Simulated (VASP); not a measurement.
Wanted: the native input for a VASP 6.6.1 run.

| Item | Value |
| --- | --- |
| Task | single point |
| Functional | PBE |
| Potentials or basis | VASP PAW PBE potentials, release 64 (Sn_d, Bi_d, O) |
| Cutoff | 520 eV |
| k mesh | 8 × 8 × 8 |
| Occupations | gaussian, width 0.1 eV |
| Spin | no spin polarisation |
| Dipole correction | no |
| Further INCAR settings | ALGO = Normal; EDIFF = 1e-07; NBANDS = 48 |

The structure of SnBi3O3 lies in POSCAR:

```
SnBi3O3
1.0
    5.4994082188      0.0000000000      0.0000000000
    0.0000000000      5.4994082188      0.0000000000
    0.0000000000      0.0000000000      5.4994082188
Sn Bi O
1 3 3
Direct
    0.0000000000      0.0000000000      0.0000000000
    0.0000000000      0.5000000000      0.0000000000
    0.0000000000      0.0000000000      0.5000000000
    0.5000000000      0.0000000000      0.0000000000
    0.5000000000      0.5000000000      0.0000000000
    0.0000000000      0.5000000000      0.5000000000
    0.5000000000      0.0000000000      0.5000000000
```

The cell was built by a generator and needn't be a form met in nature.

The cell isn't the ideal one: species swapped into the Ca3PCl3 type (Pm-3m, No. 221).

The input as run:

INCAR

```
ALGO     = Normal         # electronic algorithm
EDIFF    = 1E-7           # SCF threshold, eV
ENCUT    = 520            # plane-wave cutoff, eV
GGA      = PE             # functional
ISIF     = 2              # what is computed and relaxed
ISMEAR   = 0              # smearing method
LASPH    = True           # aspherical terms in the spheres
LCHARG   = True           # write CHGCAR
LELF     = True           # ELF
LREAL    = False          # projectors in reciprocal space
LVHAR    = True         
LWAVE    = False          # write WAVECAR
NBANDS   = 48             # bands
NELM     = 100            # most SCF steps
PREC     = Accurate       # precision mode
SIGMA    = 0.1            # smearing width, eV
```

KPOINTS

```
k-points
0
Gamma
  8 8 8
```

Potentials or basis: VASP PAW PBE potentials, release 64 (Sn_d, Bi_d, O).

Run with:

```console
$ cat potpaw_PBE.64/Sn_d/POTCAR potpaw_PBE.64/Bi_d/POTCAR potpaw_PBE.64/O/POTCAR > POTCAR
$ mpirun -np 1 vasp_std > vasp.out
```

It gave:

* Pressure: -0.1 GPa
* Band gap on the k mesh: none (metal or under the smearing width)

Caveat: spin-orbit coupling is left out, which moves the levels of the heavy elements; an odd number of electrons without spin polarisation forces a metal; a magnetic or distorted state may lie lower.

It took 8.4 min on 1 thread of Intel(R) Xeon(R) Platinum 8175M CPU @ 2.50GHz (Skylake/Cascade Lake), on a shared host, peak memory 0.39 GiB.
